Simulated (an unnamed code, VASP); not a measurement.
# Cross-check of PtSe2 between VASP and the unnamed code

Aim: how closely do two programs agree when they are given the same cell, functional and k mesh? The cell is generated by rule, not measured, and may not be a known phase. The cell is taken from a series of runs on this material, whose earlier steps may have relaxed, scaled, displaced or heated it; both programs get it as it stands.

Method: plane waves, with VASP 6.6.1 beside it; LDA, in the unnamed code.

## 1. The structure

Symmetry: P4_2/mnm, No. 136, tetragonal system. The conventional cell has a = 5.635 Å, b = 5.635 Å, c = 3.962 Å, α = 90.00°, β = 90.00°, γ = 90.00°. Nearest to Pt lie 6 Se at 2.47 to 2.49 Å. Se has 3 Pt at 2.47 to 2.49 Å nearest. Farther neighbours and most contacts between anions are not listed.

## 2. The unnamed code: relaxation of cell and atoms, LDA, pair 1

The unnamed code runs on its default PAW (the set named soft_2) files.

The relaxed volume is the usual yardstick between codes: in a stiff, nearly cubic crystal its relative difference is about their pressure difference at one cell divided by the bulk modulus.

Contents of input.yaml:

```yaml
crystal:
  lattice:
    - [5.6354221486, 0.0, 0.0]
    - [0.0, 5.6354221486, 0.0]
    - [0.0, 0.0, 3.9617662457]
  atoms:
    - { symbol: Pt, position: [0.0, 0.0, 0.0] }
    - { symbol: Pt, position: [0.5, 0.5, 0.5] }
    - { symbol: Se, position: [0.309696088, 0.309696088, 0.0] }
    - { symbol: Se, position: [0.690303912, 0.690303912, 0.0] }
    - { symbol: Se, position: [0.809696088, 0.190303912, 0.5] }
    - { symbol: Se, position: [0.190303912, 0.809696088, 0.5] }
kpoints:
  mp_grid: { grid: [6, 6, 12] }
hamiltonian:
  xc: lda
scf:
  occupations: { method: methfessel_paxton, width: 0.2 }
output:
  forces: true
  stress: true
  eigenvalues: true
relax:
  adjacent_minimum: "off"
  f_tol: 0.001
  max_steps: 60
  cell: { stress_tol: 0.01 }
```

Launch:

```
dft run input.yaml --threads 8 --pin off --max-ram 14336MiB --backend cpu --events-out ev --progress --plain --runs-dir out
```

Numbers of over 12 decimals in the logs are rounded to 6 here.

What it wrote:

```text
Engine: dft, aarch64-unknown-linux-gnu
Pseudopotentials: kind: paw
Pseudopotential: Pt, paw, valence charge 18, recommended cutoff 420 eV (normal), Pt.paw
Pseudopotential: Se, paw, valence charge 16, recommended cutoff 420 eV (normal), Se.paw
Functional definition: SPW92
  exchange = slater_x
  correlation = pw_c
Crystal: 6 atoms, lattice volume = 125.818 Å³
Basis set: ecut = 420 eV, 2457 PW (Γ)
Bands: 60, of which v1, the nominal top of the filled ones, is band 50 counted from 1 (49 counted from 0)
Symmetry: 16 space group operations
Space group: P42/mnm (ITA 136), of the structure as read, at distance tolerance 5.0e-5 Å
k-points: 70 of 432
Non-local potential: Pt, projectors of the file, l = 0: 3, l = 1: 2, l = 2: 2, l = 3: 1
Non-local potential: Se, projectors of the file, l = 0: 2, l = 1: 2, l = 2: 3, l = 3: 1
PAW form: soft (Blöchl's): semilocal exchange-correlation on the pseudo side does not see the compensation charge
PAW frozen core: Pt, regenerated for the run's functional, and the local potential with it (the file was generated under x = pbe(κ = 0.804, μ = 0.219515), c = pbe(β = 0.066725))
PAW frozen core: Se, regenerated for the run's functional, and the local potential with it (the file was generated under x = pbe(κ = 0.804, μ = 0.219515), c = pbe(β = 0.066725))
PAW one-centre angular grid: Pt, 590 points (default); XC on 64 Gauss nodes
PAW one-centre angular grid: Se, 590 points (default); XC on 64 Gauss nodes
Initial density: superposition of atomic densities (neutral atoms: chi_scale 0, normalization atom), corrected by the library's trained network
Initial wavefunctions: pseudopotential atomic-orbital guess
Functional: x = slater, c = lda
SCF iter   1: F=—  HF=-46023.487619 eV  |F-HF|=—  |Δ(HF+E_count)|=         —  Δρ=7.65e-3  dr2=5.17e-2  ethr=1.77e-3  ⟨swp⟩=5.6  Hψ=14324  notcnv=0  defer=1
preconditioner: auto → LDOS  [metal: Δε(μ)=0.004 eV  Ē_g=10.042 eV  σ=0.200 eV  W_gap=0.02  n_scr=38 (ndim 8)  ℏωp=22.0 eV  f_vac=0.048  D(μ)=6.45/eV (n_scr^D=62)  β→1.0]
SCF iter   2: F=—  HF=-46023.479571 eV  |F-HF|=—  |Δ(HF+E_count)|=   8.05e-3  S|Δr|=    0.00e0  Δρ=3.19e-3  dr2=1.43e-2  ethr=5.17e-5  ⟨swp⟩=2.1  Hψ=7793  notcnv=0  defer=2
SCF iter   3: F=—  HF=-46023.476081 eV  |F-HF|=—  |Δ(HF+E_count)|=   3.49e-3  S|Δr|=    0.00e0  Δρ=1.39e-3  dr2=4.04e-3  ethr=1.43e-5  ⟨swp⟩=2.0  Hψ=6931  notcnv=0  defer=2
SCF iter   4: F=—  HF=-46023.475175 eV  |F-HF|=—  |Δ(HF+E_count)|=   9.06e-4  S|Δr|=    0.00e0  Δρ=6.22e-4  dr2=6.69e-4  ethr=4.04e-6  ⟨swp⟩=2.0  Hψ=5355  notcnv=0  defer=2
SCF iter   5: F=—  HF=-46023.475024 eV  |F-HF|=—  |Δ(HF+E_count)|=   1.51e-4  S|Δr|=    0.00e0  Δρ=1.68e-4  dr2=6.18e-5  ethr=6.69e-7  ⟨swp⟩=2.0  Hψ=5106  notcnv=0  defer=2
SCF iter   6: F=—  HF=-46023.475017 eV  |F-HF|=—  |Δ(HF+E_count)|=   7.52e-6  S|Δr|=    0.00e0  Δρ=2.17e-5  dr2=6.48e-7  ethr=6.18e-8  ⟨swp⟩=2.0  Hψ=4790  notcnv=0  defer=2
SCF iter   7: F=—  HF=-46023.475017 eV  |F-HF|=—  |Δ(HF+E_count)|=   8.27e-8  S|Δr|=    0.00e0  Δρ=8.02e-6  dr2=1.40e-7  ethr=1.00e-10  ⟨swp⟩=8.5  Hψ=18662  notcnv=0
SCF iter   8: F=-46023.475017 eV  HF=-46023.475017 eV  |F-HF|=3.90e-9  |Δ(HF+E_count)|=   2.06e-8  S|Δr|=    0.00e0  Δρ=1.82e-6  dr2=5.68e-9  ethr=1.00e-10  ⟨swp⟩=4.0  Hψ=13990  notcnv=0
SCF 1 converged in 8 iterations: F = -46023.475017 eV  dr2 = 5.68e-9
  greatest PAW one-centre occupation: 1.000 electrons in one spin orbital (limit 2), on the Se atom at site 5 (counted from 0), in its partial waves of l = 2
relax step   1: F+E_penalty+E_count = -46023.47501672 eV  Δ(F+E_penalty+E_count) = +0.000e0 eV  max|allowed force component| = 1.197e-2 eV/Å  Δτ_max = 0.0000 Å  P = -0.022 GPa  Ω = 125.818 Å³  (8 SCF iters, dr2 threshold 1.00e-7 eV, accepted)
[...]
relax step   2: F+E_penalty+E_count = -46023.47505554 eV  Δ(F+E_penalty+E_count) = -3.881e-5 eV  max|allowed force component| = 4.788e-3 eV/Å  Δτ_max = 0.0022 Å  P = +0.017 GPa  Ω = 125.771 Å³  energy of the carried Pulay correction = +1.019e-5 eV  (4 SCF iters, dr2 threshold 8.96e-9 eV, accepted)
[...]
relax step   3: F+E_penalty+E_count = -46023.47506907 eV  Δ(F+E_penalty+E_count) = -1.353e-5 eV  max|allowed force component| = 5.976e-4 eV/Å  Δτ_max = 0.0008 Å  P = +0.001 GPa  Ω = 125.795 Å³  energy of the carried Pulay correction = +4.950e-6 eV  (4 SCF iters, dr2 threshold 2.27e-9 eV, accepted)
[...]
relax step   4: F+E_penalty+E_count = -46023.47506686 eV  Δ(F+E_penalty+E_count) = +2.209e-6 eV  max|allowed force component| = 5.979e-4 eV/Å  Δτ_max = 0.0000 Å  P = +0.001 GPa  Ω = 125.795 Å³  stress off target by 6.43e-3 GPa  SCF on the basis re-selected at this cell (its energy is not comparable with the rows above)  (5 SCF iters)
basis re-selected at this cell: Δ(F+E_penalty+E_count) = +2.209e-6 eV, ΔP = -0.000 GPa vs the last step (what re-selecting the basis moved, of the pressure what is left beyond the Pulay correction that the steps carried, after the strain that the cell walked since its last selection, with what the two solves' SCF thresholds leave and, on support functions, any second-order correction that the steps lacked; it is no m [...]
SCF converged after 5 iterations
Stability not checked: this state was not tested for a lower state beside it, because cold or Methfessel-Paxton smearing, or corrected tetrahedra, fill the levels in a way that the test cannot read (fill_not_monotonic; see scf.lower_state_search)
Free energy (F): -46023.475067 eV
Harris-Foulkes:  -46023.475067 eV  (|F-HF|=1.46e-11)
Internal energy: -46023.476563 eV  (E = F + TS)
E sigma→0 (E₀):  -46023.475441 eV
Entropy (-TS):   0.001496 eV (0.249 meV/atom)
Fermi energy:    11.752784 eV
Step filling:    the computed levels leave a gap of 0.0000 eV = 0.0 smearing widths at the electron count; against every level under it full and every level over it empty, smearing changes F+E_penalty+E_count by +2.217 meV and its σ→0 estimate by +1.843 meV
--- Per-component energies (eV) ---
  E_band       = -2027.170905
  E_kinetic    = 1754.230026
  E_local      = -13814.136200  (includes V_loc(G=0)·N_el)
  E_nonlocal   = -1937.835380
  E_hartree    = 6356.815937
  E_xc         = -935.370666
  E_vxc        = -999.763859  (∫ρ·V_xc dr)
  E_paw        = -25667.123640  (= ΣΔE_a)
  E_vpaw       = 256.704745  (= ΣTr[D̂ρ^β])
  E_aug_tail   = -0.002130  (compensation charges beyond the density's cutoff)
  E_ewald      = -11789.851698
  E_core_change = 9.797188  (= ΣΔE_core)
  E_smearing   = 0.001496  (= −TS)
  E_closure    = 0.000000  (closes the sum)
  Σ components = -46023.475067   (vs F -46023.475067, Δ=0.00e0)
--- Forces (eV/Å), atoms counted from 1 ---
  atom   1  Pt     0.00000000    -0.00000000     0.00000000
  atom   2  Pt    -0.00000000     0.00000000     0.00000000
  atom   3  Se     0.00059788     0.00059788     0.00000000
  atom   4  Se    -0.00059788    -0.00059788     0.00000000
  atom   5  Se     0.00059788    -0.00059788     0.00000000
  atom   6  Se    -0.00059788     0.00059788     0.00000000
  max |Σ_I F_I| component: 2.60e-18 eV/Å
--- Stress (GPa, compression-positive) ---
        0.004293       0.000000       0.000000
        0.000000       0.004293       0.000000
        0.000000       0.000000      -0.006435
  P = ⅓ Tr σ = 0.0007 GPa (0.007 kbar)
--- Band table (eV; the first three rows and the last of 70) ---
  k-point 0: bands = [... 46 lower, 10.7517, 11.0967, 11.9979, 11.9979, 12.2803, 14.1352, 14.3318, 14.3318, ... 6 higher]
  k-point 1: bands = [... 46 lower, 10.4009, 11.0800, 11.9572, 11.9572, 12.1533, 13.9843, 13.9843, 14.0539, ... 6 higher]
  k-point 2: bands = [... 46 lower, 10.9079, 11.0320, 11.8067, 11.8067, 11.8285, 13.4582, 13.4582, 13.6640, ... 6 higher]
  k-point 69: bands = [... 46 lower, 11.4841, 11.4841, 11.6065, 11.6065, 12.6780, 12.6780, 12.7798, 12.7798, ... 6 higher]
--- Relaxed structure (3 steps of the walk, 3 accepted, 1 SCFs on fresh bases) ---
  F+E_penalty+E_count = -46023.47506686 eV   max|allowed force component| = 5.979e-4 eV/Å   (the final SCF, on the basis selected at the relaxed cell)
  cell:  # Å, volume = 125.7948 Å³
    - [5.634029, 0.0, 0.0]
    - [0.0, 5.634029, 0.0]
    - [0.0, 0.0, 3.963006]
  atoms:
    - { symbol: Pt, position: [0, 0, 0.0] }
    - { symbol: Pt, position: [0.500000, 0.500000, 0.500000] }
    - { symbol: Se, position: [0.309871, 0.309871, 0.0] }
    - { symbol: Se, position: [0.690129, 0.690129, 0.0] }
    - { symbol: Se, position: [0.809871, 0.190129, 0.500000] }
    - { symbol: Se, position: [0.190129, 0.809871, 0.500000] }
```

Wall time 27 s (8 threads of Arm Neoverse N1, shared host); peak memory 0.86 GiB.

In the SCF lines HF is the Harris–Foulkes energy and dr2 the Hartree energy of the density residual, in eV; the loop may stop once dr2 is under the threshold and the program's other checks hold. Hψ counts applications of the Hamiltonian.

## 3. VASP: relaxation of cell and atoms, LDA, pair 1

The same cell, functional (in two slightly different forms), mesh and smearing now go to VASP, with its own data sets.

Lines of VASP's logs that name or quote its potential files are left out.

Contents of INCAR:

```
SYSTEM = PtSe2
PREC = Accurate
ENCUT = 500
EDIFF = 1E-07
NELM = 120
ISMEAR = 1
SIGMA = 0.2
LREAL = .FALSE.
ALGO = Normal
GGA = CA
NBANDS = 28
LASPH = .TRUE.
LORBIT = 11
LWAVE = .FALSE.
LCHARG = .FALSE.
ISIF = 3
IBRION = 2
NSW = 80
EDIFFG = -0.005
GGA_COMPAT = .FALSE.
NELMIN = 4
KPAR = 2
```

Contents of POSCAR:

```
PtSe2
1.0
    5.6354220000      0.0000000000      0.0000000000
    0.0000000000      5.6354220000      0.0000000000
    0.0000000000      0.0000000000      3.9617660000
Pt Se
2 4
Direct
    0.0000000000      0.0000000000      0.0000000000
    0.5000000000      0.5000000000      0.5000000000
    0.3096960618      0.3096960618      0.0000000000
    0.6903039382      0.6903039382      0.0000000000
    0.8096960618      0.1903039382      0.5000000000
    0.1903039382      0.8096960618      0.5000000000
```

Contents of KPOINTS:

```
Automatic mesh
0
Gamma
6 6 12
0 0 0
```

PAW data sets: Pt and Se (LDA family, release 64).

Launch:

```
mpirun -np 2 vasp_std
```

What it wrote:

```text
[banner, memory and clock lines left out]
running    2 mpi-ranks, on    1 nodes
 distrk:  each k-point on    1 cores,    2 groups
 distr:  one band on    1 cores,    1 groups

 POSCAR found type information on POSCAR PtSe
 POSCAR found :  2 types and       6 ions
 LDA part: xc-table for (Slater(with rela. corr.)+CA(PZ))
 , standard interpolation
 POSCAR, INCAR and KPOINTS ok, starting setup
 FFT: planning ... GRIDC
 FFT: planning ... GRID_SOFT
 FFT: planning ... GRID
 WAVECAR not read
 entering main loop
       N       E                     dE             d eps       ncg     rms          rms(c)
DAV:   1     0.245829607141E+03    0.24583E+03   -0.19610E+04  3936   0.135E+03
DAV:   2    -0.186152042103E+02   -0.26444E+03   -0.25758E+03  4876   0.257E+02
DAV:   3    -0.338169795927E+02   -0.15202E+02   -0.14781E+02  4648   0.609E+01
DAV:   4    -0.341010107562E+02   -0.28403E+00   -0.28188E+00  4640   0.867E+00
DAV:   5    -0.341056729358E+02   -0.46622E-02   -0.46599E-02  4580   0.107E+00    0.198E+01
DAV:   6    -0.328764871718E+02    0.12292E+01   -0.16042E+01  4256   0.279E+01    0.147E+01
DAV:   7    -0.321700137550E+02    0.70647E+00   -0.29961E+00  4068   0.140E+01    0.671E+00
DAV:   8    -0.321396334004E+02    0.30380E-01   -0.32876E-01  4136   0.263E+00    0.165E+00
DAV:   9    -0.321190692004E+02    0.20564E-01   -0.52467E-02  4276   0.176E+00    0.419E-01
DAV:  10    -0.321188536542E+02    0.21555E-03   -0.72962E-03  4240   0.399E-01    0.835E-02
DAV:  11    -0.321188281475E+02    0.25507E-04   -0.39884E-04  4528   0.145E-01    0.310E-02
DAV:  12    -0.321188227972E+02    0.53503E-05   -0.65800E-05  4320   0.613E-02    0.939E-03
DAV:  13    -0.321188225834E+02    0.21379E-06   -0.32612E-06  4268   0.878E-03    0.184E-03
DAV:  14    -0.321188225756E+02    0.77475E-08   -0.85982E-08  2692   0.201E-03
   1 F= -.32118823E+02 E0= -.32119442E+02  d E =-.321188E+02
[...]
2 F= -.32118578E+02 E0= -.32118973E+02  d E =0.244311E-03
[...]
3 F= -.32119168E+02 E0= -.32119690E+02  d E =-.345121E-03
[...]
4 F= -.32119191E+02 E0= -.32119706E+02  d E =-.229581E-04
 trial-energy change:   -0.000023  1 .order   -0.000023   -0.000035   -0.000011
 step:   1.2792(harm=  1.2792)  dis= 0.00061  next Energy=   -32.119193 (dE=-0.254E-04)
 bond charge predicted
       N       E                     dE             d eps       ncg     rms          rms(c)
DAV:   1    -0.321191929121E+02   -0.22468E-05   -0.29963E-04  3936   0.848E-02    0.116E-02
DAV:   2    -0.321191934538E+02   -0.54174E-06   -0.18193E-05  4364   0.247E-02    0.468E-03
DAV:   3    -0.321191931867E+02    0.26709E-06   -0.79987E-07  4268   0.729E-03    0.218E-03
DAV:   4    -0.321191931075E+02    0.79188E-07   -0.24943E-07  2440   0.274E-03
   5 F= -.32119193E+02 E0= -.32119705E+02  d E =-.254105E-04
 curvature:  -0.65 expect dE=-0.209E-05 dE for cont linesearch -0.530E-08
 trial: gam= 0.06448 g(F)=  0.279E-06 g(S)=  0.292E-05 ort = 0.574E-06 (trialstep = 0.965E+00)
 search vector abs. value=  0.344E-05
 reached required accuracy - stopping structural energy minimisation
```

From OUTCAR (step 3):

```text
ion  position               nearest neighbor table
   1  0.000  0.000  0.000-   3 2.47   4 2.47   5 2.49   6 2.49   5 2.49   6 2.49
   2  0.500  0.500  0.500-   5 2.47   6 2.47   3 2.49   4 2.49   3 2.49   4 2.49
   3  0.310  0.310  0.000-   1 2.47   2 2.49   2 2.49
   4  0.690  0.690  0.000-   1 2.47   2 2.49   2 2.49
   5  0.810  0.190  0.500-   2 2.47   1 2.49   1 2.49
   6  0.190  0.810  0.500-   2 2.47   1 2.49   1 2.49

  LATTYP: Found a simple tetragonal cell.
 ALAT       =     5.6354220000
 C/A-ratio  =     0.7030114160

 Subroutine GETGRP returns: Found 16 space group operations
 (whereof  8 operations were pure point group operations)

The static configuration has the point symmetry D_2h.
 The point group associated with its full space group is D_4h.

 Found     70 irreducible k-points:

   k-points           NKPTS =     70   k-points in BZ     NKDIM =     70   number of bands    NBANDS=     28

   dimension x,y,z NGX =    42 NGY =   42 NGZ =   30
   dimension x,y,z NGXF=    84 NGYF=   84 NGZF=   60

   ENCUT  =  500.0 eV  36.75 Ry    6.06 a.u.  10.27 10.27  7.22*2*pi/ulx,y,z

   NELECT =      44.0000    total number of electrons

 k-points in reciprocal lattice and weights: Automatic mesh
   0.00000000  0.00000000  0.00000000       0.002
   0.16666667  0.00000000  0.00000000       0.009
   0.33333333  0.00000000  0.00000000       0.009
   0.50000000  0.00000000  0.00000000       0.005
   0.16666667  0.16666667  0.00000000       0.009
   0.33333333  0.16666667  0.00000000       0.019
   0.50000000  0.16666667  0.00000000       0.009
   0.33333333  0.33333333  0.00000000       0.009
   0.50000000  0.33333333  0.00000000       0.009
[...]
0.50000000  0.33333333  0.50000000       0.009
   0.50000000  0.50000000  0.50000000       0.002

 average (electrostatic) potential at core
       1 -69.2824       2 -69.2824       3 -59.3665       4 -59.3665       5 -59.3665
       6 -59.3665

 E-fermi :   5.4555

 k-point     1 :       0.0000    0.0000    0.0000
  band No.  band energies     occupation
    ...
     16       2.1679      2.00000
     17       2.1679      2.00000
     18       3.7699      2.00000
     19       4.4625      2.00000
     20       4.7992      2.00004
     21       5.7001     -0.07091
     22       5.7001     -0.07091
     23       5.9878     -0.00109
     24       7.8417     -0.00000
     25       8.0205     -0.00000
    ...

 k-point     2 :       0.1667    0.0000    0.0000
  band No.  band energies     occupation
    ...
     17       2.5505      2.00000
     18       3.7766      2.00000
     19       4.4095      2.00000
     20       4.7581      2.00001
     21       5.1276      2.04250
     22       5.7724     -0.04755
     23       6.0776     -0.00010
     24       7.8266     -0.00000
     25       7.9546     -0.00000
     26       8.2070     -0.00000
    ...

 k-point     3 :       0.3333    0.0000    0.0000
  band No.  band energies     occupation
    ...
     18       3.9409      2.00000
     19       4.1546      2.00000
     20       4.4053      2.00000
     21       4.7100      2.00000
     22       5.2968      1.97655
     23       6.8678     -0.00000
     24       7.5930     -0.00000
     25       7.7866     -0.00000
     26       8.2094     -0.00000
     27       9.7241      0.00000
    ...

  Total       -0.0100138     -0.0100138      0.0127437      0.0000000      0.0000000      0.0000000
  in kB       -0.1271629     -0.1271629      0.1618295      0.0000000      0.0000000      0.0000000
  external PRESSURE =      -0.0308321 kB  Pullay stress =       0.0000000 kB

  energy-cutoff  :      500.00
  volume of cell :      126.17
      direct lattice vectors                 reciprocal lattice vectors
     5.640497944 -0.000000000  0.000000000     0.177289312  0.000000000  0.000000000
    -0.000000000  5.640497944  0.000000000     0.000000000  0.177289312  0.000000000
     0.000000000  0.000000000  3.965633444     0.000000000  0.000000000  0.252166524

 POSITION                                       TOTAL-FORCE (eV/Angst)
 -----------------------------------------------------------------------------------
      0.00000      0.00000      0.00000         0.000000      0.000000      0.000000
      2.82025      2.82025      1.98282        -0.000000      0.000000      0.000000
      1.74758      1.74758      3.96563         0.000851      0.000851     -0.000000
      3.89292      3.89292      0.00000        -0.000851     -0.000851      0.000000
      4.56783      1.07267      1.98282         0.000851     -0.000851      0.000000
      1.07267      4.56783      1.98282        -0.000851      0.000851      0.000000
 -----------------------------------------------------------------------------------
    total drift:                               -0.000000     -0.000000     -0.000000

  FREE ENERGIE OF THE ION-ELECTRON SYSTEM (eV)
  ---------------------------------------------------
  free  energy   TOTEN  =       -32.1191931075 eV

  energy  without entropy=      -32.1207286138  energy(sigma->0) =      -32.11970494

 reached required accuracy - stopping structural energy minimisation

 total charge
# of ion       s       p       d       tot
------------------------------------------
    1        0.665   0.661   8.103   9.429
    2        0.665   0.661   8.103   9.429
    3        1.488   2.224   0.071   3.783
    4        1.488   2.224   0.071   3.783
    5        1.488   2.224   0.071   3.783
    6        1.488   2.224   0.071   3.783
--------------------------------------------------
tot          7.283  10.220  16.488  33.991

[... 3 further parts left out ...]
```

CONTCAR:

```
PtSe2
   1.00000000000000
     5.6404979441044851   -0.0000000000000000    0.0000000000000000
    -0.0000000000000000    5.6404979441044851    0.0000000000000000
     0.0000000000000000    0.0000000000000000    3.9656334444310426
  Pt              Se
     2     4
Direct
     0.0000000000000000    0.0000000000000000    0.0000000000000000
     0.5000000000000000    0.5000000000000000    0.5000000000000000
     0.3098277607416505    0.3098277607416505    1.0000000000000000
     0.6901722392583496    0.6901722392583496    0.0000000000000000
     0.8098277607416504    0.1901722392583496    0.5000000000000000
     0.1901722392583496    0.8098277607416504    0.5000000000000000
```

The run keeps the 16 symmetry operations of its start, so it cannot find a distortion of lower symmetry.

## 4. Differences

Known differences besides the potentials themselves: the two LDA forms differ slightly; the data sets hold 100 valence electrons in the unnamed code (on its default PAW (the set named soft_2) files) and 44 in VASP; the cutoff is 420 eV in the unnamed code and 500 eV in VASP; VASP's log shows a relativistic correction to its local exchange, the unnamed code's none; the unnamed code adds a Pulay correction to the stress that steers its cell, VASP none. Total energies have different zeros and are not compared.

Both answers:

```tsv
quantity	unnamed code	VASP	difference
volume (Å³)	125.79	126.17	-0.30 %
edge a after relaxation, in the typed setting (Å)	5.634	5.641	-0.12 %
edge c after relaxation, in the typed setting (Å)	3.963	3.966	-0.07 %
```

(Continued in part 2 of 2.)

[Lines on the potential files, build, host, timing and source positions are cut from VASP's logs without a mark.]

[Logs are printed without paths, hosts, clocks, repeated set-up lines and the standing remarks that a program may print on its own settings, such as how far it seeks lower states.]

[Hosts, paths, dates, database ids (printed as entryN), source tags and the programs' standing remarks are cut or masked in the printed files.]

[VASP runs that did not converge can be left out without a line of their own.]
